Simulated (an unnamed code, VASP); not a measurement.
# WS2 (armchair WS2 ribbon N=9 bare edges): VASP beside the unnamed code, part 3 of 3

Aim: how closely do two programs agree when they are given the same cell, functional and k mesh? Of the first pair: The structure shown is the start of the unnamed-code relaxation below; VASP solves that cell, so the two are compared at the walk's first step.

VASP 6.6.1 and the unnamed code.

So far. Step 4 (Comparison): The forces differ by 32 meV/Å r.m.s., which is 5.1 % of the r.m.s. force of 0.615 eV/Å (both taken over all components). Moments aren't recorded for both runs of this pair, so they may hold unlike magnetic states. Step 5 (unnamed code: relaxation, PBE): This is the run of step 2 again, met here at its other cell.

### Step 6. VASP: single point, PBE, cell relaxed in part, pair 2

Level of this step: PBE, zero-moment start; plane waves and PAW (W, S) (VASP).

The same cell, functional, mesh and smearing now go to VASP, with its own data sets.

Contents of INCAR:

```
SYSTEM = WS2
PREC = Accurate
ENCUT = 600
EDIFF = 1E-06
NELM = 200
ISMEAR = -1
SIGMA = 0.05
LREAL = .FALSE.
ALGO = Normal
GGA = PE
NBANDS = 100
ISPIN = 2
MAGMOM = -0 0 -0 0 -0 0 -0 -0 0 0 0 -0 -0 0 0 -0 -0 0 0 -0 -0 0 0 0 0 -0 -0
LASPH = .TRUE.
LMAXMIX = 4
LORBIT = 11
LWAVE = .FALSE.
LCHARG = .FALSE.
ISIF = 2
GGA_COMPAT = .FALSE.
KPAR = 4
```

Contents of POSCAR:

```
WS2
1.0
   19.7200000000      0.0000000000      0.0000000000
    0.0000000000     10.1400000000      0.0000000000
    0.0000000000      0.0000000000      5.4823425511
W S
9 18
Direct
    0.1901026478      0.5000000000      0.0313776691
    0.3377655769      0.5000000000      0.9921337888
    0.5000000000      0.5000000000      0.0012593697
    0.6622344231      0.5000000000      0.9921337888
    0.8098973522      0.5000000000      0.0313776691
    0.2521625533      0.5000000000      0.5109252299
    0.4194571623      0.5000000000      0.5004201259
    0.5805428377      0.5000000000      0.5004201259
    0.7478374467      0.5000000000      0.5109252299
    0.1714170847      0.6567845678      0.3229252768
    0.1714170847      0.3432154322      0.3229252768
    0.3362300406      0.6512177244      0.3342713958
    0.3362300406      0.3487822756      0.3342713958
    0.5000000000      0.6558638838      0.3340878843
    0.5000000000      0.3441361162      0.3340878843
    0.6637699594      0.6512177244      0.3342713958
    0.6637699594      0.3487822756      0.3342713958
    0.8285829153      0.6567845678      0.3229252768
    0.8285829153      0.3432154322      0.3229252768
    0.2587571871      0.6614616912      0.8243707897
    0.2587571871      0.3385383088      0.8243707897
    0.4194165181      0.6553945210      0.8336453447
    0.4194165181      0.3446054790      0.8336453447
    0.5805834819      0.6553945210      0.8336453447
    0.5805834819      0.3446054790      0.8336453447
    0.7412428129      0.6614616912      0.8243707897
    0.7412428129      0.3385383088      0.8243707897
```

Contents of KPOINTS:

```
Automatic mesh
0
Gamma
1 1 15
0 0 0
```

The projector-augmented-wave data sets are W and S (PBE family, release 64).

Launch:

```console
mpirun -np 4 vasp_std
```

Log:

```text
[banner, memory and clock lines left out]
running    4 mpi-ranks, on    1 nodes
[...]
[... a notice as in an earlier step ...]

 LDA part: xc-table for (Slater+PW92), standard interpolation
 POSCAR, INCAR and KPOINTS ok, starting setup
[...]
entering main loop
       N       E                     dE             d eps       ncg     rms          rms(c)
DAV:   1     0.120255700385E+04    0.12026E+04   -0.66321E+04  3200   0.145E+03
DAV:   2    -0.492566479942E+02   -0.12518E+04   -0.12081E+04  4632   0.272E+02
DAV:   3    -0.214184627214E+03   -0.16493E+03   -0.16298E+03  3720   0.105E+02
DAV:   4    -0.220845949378E+03   -0.66613E+01   -0.66212E+01  4400   0.223E+01
[...]
DAV:  24    -0.205107170242E+03   -0.42299E-05   -0.38297E-07  2464   0.114E-03    0.181E-03
DAV:  25    -0.205107171834E+03   -0.15919E-05   -0.22052E-07  2360   0.876E-04    0.127E-03
DAV:  26    -0.205107172132E+03   -0.29834E-06   -0.90247E-08  2176   0.609E-04
   1 F= -.20510717E+03 E0= -.20510391E+03  d E =-.652064E-02  mag=    -0.0000
```

OUTCAR, selected parts (step 6):

```text
  Total       -1.9917361     -1.2837787     -2.0820342      0.0000000      0.0000000      0.0000000
  in kB       -2.9109272     -1.8762457     -3.0428982      0.0000000      0.0000000      0.0000000
  external PRESSURE =      -2.6100237 kB  Pullay stress =       0.0000000 kB

 POSITION                                       TOTAL-FORCE (eV/Angst)
 -----------------------------------------------------------------------------------
      3.74882      5.07000      0.17202         0.097561      0.000000      0.030099
      6.66074      5.07000      5.43922        -0.019161      0.000000     -0.015488
      9.86000      5.07000      0.00690        -0.000000      0.000000     -0.000468
     13.05926      5.07000      5.43922         0.019161      0.000000     -0.015488
     15.97118      5.07000      0.17202        -0.097561      0.000000      0.030099
      4.97265      5.07000      2.80107         0.027967      0.000000     -0.006912
      8.27170      5.07000      2.74347         0.003414      0.000000      0.000806
     11.44830      5.07000      2.74347        -0.003414      0.000000      0.000806
     14.74735      5.07000      2.80107        -0.027967      0.000000     -0.006912
      3.38034      6.65980      1.77039         0.025089     -0.029693     -0.007206
      3.38034      3.48020      1.77039         0.025089      0.029693     -0.007206
      6.63046      6.60335      1.83259        -0.011065     -0.062119     -0.002273
      6.63046      3.53665      1.83259        -0.011065      0.062119     -0.002273
      9.86000      6.65046      1.83158        -0.000000     -0.062421     -0.000248
[...]
-----------------------------------------------------------------------------------
    total drift:                                0.000000      0.000000     -0.000504

  FREE ENERGIE OF THE ION-ELECTRON SYSTEM (eV)
  ---------------------------------------------------
  free  energy   TOTEN  =      -205.1071721319 eV

  energy  without entropy=     -205.1006514903  energy(sigma->0) =     -205.10391181

 magnetization (x)
# of ion       s       p       d       tot
------------------------------------------
    1       -0.000  -0.000   0.000   0.000
    2        0.000  -0.000  -0.000  -0.000
    3       -0.000   0.000  -0.000  -0.000
    4        0.000  -0.000  -0.000  -0.000
    5       -0.000  -0.000   0.000   0.000
    6        0.000   0.000   0.000   0.000
    7       -0.000  -0.000  -0.000  -0.000
    8       -0.000  -0.000  -0.000  -0.000
    9        0.000   0.000   0.000   0.000
   10        0.000  -0.000   0.000  -0.000
   11        0.000  -0.000   0.000  -0.000
   12        0.000   0.000   0.000   0.000
   13        0.000   0.000   0.000   0.000
[...]
--------------------------------------------------
tot          0.000  -0.000   0.000   0.000

[... 1 part as in an earlier step ...]

[... 2 further parts left out ...]
[key lines of the parts left out:]
E-fermi :  -0.1554
```

### Step 7. Comparison

What differs besides the data sets and the points named for the pairs above, as far as they apply: the data sets hold 234 valence electrons in the unnamed code (on its default PAW (the set named soft_2) files) and 162 in VASP; the cutoff is 420 eV in the unnamed code and 600 eV in VASP; the unnamed code's pressure holds a Pulay correction, VASP's none. Total energies have different zeros and are not compared.

The two programs side by side:

```csv
quantity,unnamed code,VASP,difference
pressure (GPa),0.02,-0.26,+0.28
```

Forces on 7 of the 27 atoms, those with the largest forces and the largest differences (eV/Å; atoms numbered as in POSCAR):

```csv
atom,"unnamed code x, y, z","VASP x, y, z"
W1,"-0.003, 0.000, 0.009","0.098, 0.000, 0.030"
W5,"0.003, 0.000, 0.009","-0.098, 0.000, 0.030"
S13,"-0.003, -0.005, -0.001","-0.011, 0.062, -0.002"
S22,"-0.001, -0.002, 0.002","-0.002, -0.064, 0.002"
S23,"-0.001, 0.002, 0.002","-0.002, 0.064, 0.002"
S24,"0.001, -0.002, 0.002","0.002, -0.064, 0.002"
S25,"0.001, 0.002, 0.002","0.002, 0.064, 0.002"
```

The forces differ by 32 meV/Å r.m.s., where the r.m.s. force is 0.003 eV/Å in the unnamed code and 0.032 eV/Å in VASP: the atoms lie near their places of rest in the unnamed code, so a percentage would say little (all taken over all components).

### Step 8. Results

| Quantity | Value |
| --- | --- |
| r.m.s. force difference (single point, PBE, start cell, pair 1) | 5.1 % of the r.m.s. force |
| r.m.s. force difference (single point, PBE, cell relaxed in part, pair 2) | 32 meV/Å |

What this shows: The r.m.s. force difference is 32 meV/Å (single point, PBE, cell relaxed in part, pair 2), beyond the 12 meV/Å picked in this series as the mark of a large difference. The data sets hold unlike numbers of valence electrons (234 in the unnamed code and 162 in VASP), so part of the differences may come from the potentials. What causes the difference of the single point, PBE, start cell, pair 1 pair stays open here. What causes the difference of the single point, PBE, cell relaxed in part, pair 2 pair stays open here. How closely two codes agree says nothing of how well the functional describes the real material.

[Lines on the potential files, build, host, timing and source positions are cut from VASP's logs without a mark.]

[Logs are printed without paths, hosts, clocks, repeated set-up lines and the standing remarks that a program may print on its own settings, such as how far it seeks lower states.]

[Hosts, paths, dates, database ids (printed as entryN), source tags and the programs' standing remarks are cut or masked in the printed files.]

[VASP runs that did not converge can be left out without a line of their own.]
